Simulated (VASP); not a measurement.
Method: PBE GGA, VASP's PBE PAW potentials (set 64) (plane waves; VASP).

Input for VASP

**INCAR**
```
! general
SYSTEM  = Ni3Fe
PREC    = Accurate
ENCUT   = 480   ! plane-wave cut-off (eV)
LREAL   = .FALSE.   ! projection in real space or not
LASPH   = .TRUE.   ! aspherical one-centre terms

! electronic loop
EDIFF   = 1E-7   ! SCF stop (eV)
NELM    = 100   ! most electronic steps
ALGO    = Normal   ! blocked Davidson
LMAXMIX = 4

! smearing
ISMEAR  = 1   ! Methfessel-Paxton
SIGMA   = 0.1   ! width (eV)

! functional
GGA     = PE

! spin
ISPIN   = 2   ! spin-polarised
MAGMOM  = 2.9 3*0.6

! ions
ISIF    = 2

! output
LWAVE   = .FALSE.
LCHARG  = .FALSE.
LORBIT  = 10
```

File POSCAR:
```
Ni3Fe
1
    3.5402536811     0.0000000000     0.0000000000
    0.0000000000     3.5756562179     0.0000000000
    0.0000000000     0.0000000000     3.5402536811
Fe Ni
1 3
Direct
  0.0000000000   0.0000000000   0.0000000000
  0.0000000000   0.5000000000   0.5000000000
  0.5000000000   0.0000000000   0.5000000000
  0.5000000000   0.5000000000   0.0000000000
```

KPOINTS:
```
Automatic mesh
0
Gamma
 8 8 8
```

POTCAR, in this order: Fe Ni (PBE.64 set). Program: vasp_std.

The run wrote:

File OSZICAR:
```
       N       E                     dE             d eps       ncg     rms          rms(c)
DAV:   1     0.234001563806E+03    0.23400E+03   -0.16500E+04  7684   0.200E+03
DAV:   2    -0.153599288289E+02   -0.24936E+03   -0.24121E+03  7573   0.364E+02
DAV:   3    -0.289596353155E+02   -0.13600E+02   -0.12853E+02  7722   0.116E+02
DAV:   4    -0.291772861736E+02   -0.21765E+00   -0.21630E+00  8015   0.150E+01
DAV:   5    -0.291831504824E+02   -0.58643E-02   -0.58631E-02 10489   0.204E+00    0.205E+01
DAV:   6    -0.267120885833E+02    0.24711E+01   -0.43588E+01  7869   0.103E+02    0.232E+01
DAV:   7    -0.298963992805E+02   -0.31843E+01   -0.27328E+01  9041   0.129E+02    0.275E+01
DAV:   8    -0.248281774842E+02    0.50682E+01   -0.17712E+01  9040   0.581E+01    0.648E+00
DAV:   9    -0.250381101758E+02   -0.20993E+00   -0.87727E-01  9165   0.163E+01    0.410E+00
DAV:  10    -0.250544715430E+02   -0.16361E-01   -0.39343E-01  8654   0.207E+01    0.368E+00
DAV:  11    -0.249866890319E+02    0.67783E-01   -0.19620E-01 10455   0.138E+01    0.142E+00
DAV:  12    -0.249895875363E+02   -0.28985E-02   -0.39844E-02  9576   0.238E+00    0.116E+00
DAV:  13    -0.249908951089E+02   -0.13076E-02   -0.59213E-03  8645   0.213E+00    0.348E-01
DAV:  14    -0.249910864931E+02   -0.19138E-03   -0.24742E-03 10359   0.849E-01    0.101E-01
DAV:  15    -0.249911472476E+02   -0.60755E-04   -0.26519E-04  8195   0.184E-01    0.887E-02
DAV:  16    -0.249911412998E+02    0.59479E-05   -0.47744E-05 10017   0.187E-01    0.261E-02
DAV:  17    -0.249911425597E+02   -0.12599E-05   -0.10093E-05  9582   0.441E-02    0.251E-02
DAV:  18    -0.249911424974E+02    0.62324E-07   -0.39763E-06  9630   0.562E-02    0.403E-03
DAV:  19    -0.249911421759E+02    0.32145E-06   -0.10639E-06  7882   0.104E-02    0.857E-04
DAV:  20    -0.249911422166E+02   -0.40669E-07   -0.47421E-08  4093   0.371E-03
   1 F= -.24991142E+02 E0= -.24990793E+02  d E =-.104850E-02  mag=     4.8294
```

File OUTCAR:
```
------------------------ aborting loop because EDIFF is reached ----------------------------------------
  FORCE on cell =-STRESS in cart. coord.  units (eV):
  Direction    XX          YY          ZZ          XY          YZ          ZX
  --------------------------------------------------------------------------------------
  Total       -0.2550824     -0.5747543     -0.2550824      0.0000000      0.0000000      0.0000000
  in kB       -9.1194076    -20.5479387     -9.1194076      0.0000000      0.0000000      0.0000000
  external PRESSURE =     -12.9289180 kB  Pullay stress =       0.0000000 kB
  volume of cell :       44.82
      direct lattice vectors                 reciprocal lattice vectors
     3.540253681  0.000000000  0.000000000     0.282465634  0.000000000  0.000000000
     0.000000000  3.575656218  0.000000000     0.000000000  0.279668944  0.000000000
     0.000000000  0.000000000  3.540253681     0.000000000  0.000000000  0.282465634
 POSITION                                       TOTAL-FORCE (eV/Angst)
 -----------------------------------------------------------------------------------
      0.00000      0.00000      0.00000         0.000000      0.000000      0.000000
      0.00000      1.78783      1.77013         0.000000      0.000000      0.000000
      1.77013      0.00000      1.77013         0.000000      0.000000      0.000000
      1.77013      1.78783      0.00000         0.000000      0.000000      0.000000
 -----------------------------------------------------------------------------------
    total drift:                                0.000000      0.000000      0.000000
  FREE ENERGIE OF THE ION-ELECTRON SYSTEM (eV)
  ---------------------------------------------------
  free  energy   TOTEN  =       -24.9911422166 eV

  energy  without entropy=      -24.9900937202  energy(sigma->0) =      -24.99079272

 total charge

# of ion       s       p       d       tot
------------------------------------------
    1        0.472   0.497   6.106   7.075
    2        0.501   0.504   8.320   9.325
    3        0.502   0.505   8.319   9.326
    4        0.501   0.504   8.320   9.325
--------------------------------------------------
tot          1.976   2.009  31.066  35.050

 magnetization (x)

# of ion       s       p       d       tot
------------------------------------------
    1        0.012  -0.001   2.911   2.923
    2       -0.015  -0.045   0.704   0.644
    3       -0.015  -0.044   0.712   0.652
    4       -0.015  -0.045   0.704   0.644
--------------------------------------------------
tot         -0.034  -0.134   5.032   4.864
```
(Selected blocks of OUTCAR.)

### OUTCAR
```
 val. band max:        8.4907517895   @ k =   0.0000   0.0000   0.0000

 cond. band min:       8.4949251556   @ k =   0.5000   0.5000   0.3750


 Fermi energy:         8.4914477755

 spin component 1

 k-point     1 :       0.0000    0.0000    0.0000
  band No.  band energies     occupation
      1      -0.5311      1.00000
      2       3.2305      1.00000
      3       3.2357      1.00000
      4       3.9090      1.00000
      5       3.9611      1.00000
      6       3.9611      1.00000
      7       3.9699      1.00000
      8       5.7699      1.00000
      9       5.8205      1.00000
     10       5.8205      1.00000
     11       6.7835      1.00000
     12       6.8363      1.00000
     13       7.6289      1.00000
     14       7.6491      1.00000
     15       7.6790      1.00000
     16       7.7439      1.00000
     17       7.7439      1.00000
     18       7.7723      1.00000
     19       7.8355      1.00000
     20       7.8355      1.00000
     21       7.8793      1.00000
     22      10.5893      0.00000
     23      10.8179      0.00000
     24      10.8179      0.00000
     25      17.1624      0.00000

 k-point     2 :       0.1250    0.0000    0.0000
  band No.  band energies     occupation
      1      -0.3289      1.00000
      2       3.2949      1.00000
      3       3.3283      1.00000
      4       3.9825      1.00000
      5       4.0214      1.00000
      6       4.0283      1.00000
      7       4.0395      1.00000
      8       5.7491      1.00000
      9       5.8245      1.00000
     10       5.8711      1.00000
     11       6.7427      1.00000
     12       6.8249      1.00000
     13       7.3649      1.00000
     14       7.4035      1.00000
     15       7.5543      1.00000
     16       7.5835      1.00000
     17       7.6298      1.00000
     18       7.6917      1.00000
     19       7.7339      1.00000
     20       7.7440      1.00000
     21       7.8356      1.00000
...
```

The compound is Ni3Fe in the L1_2 structure. This cell was strained or had an atom moved on purpose.
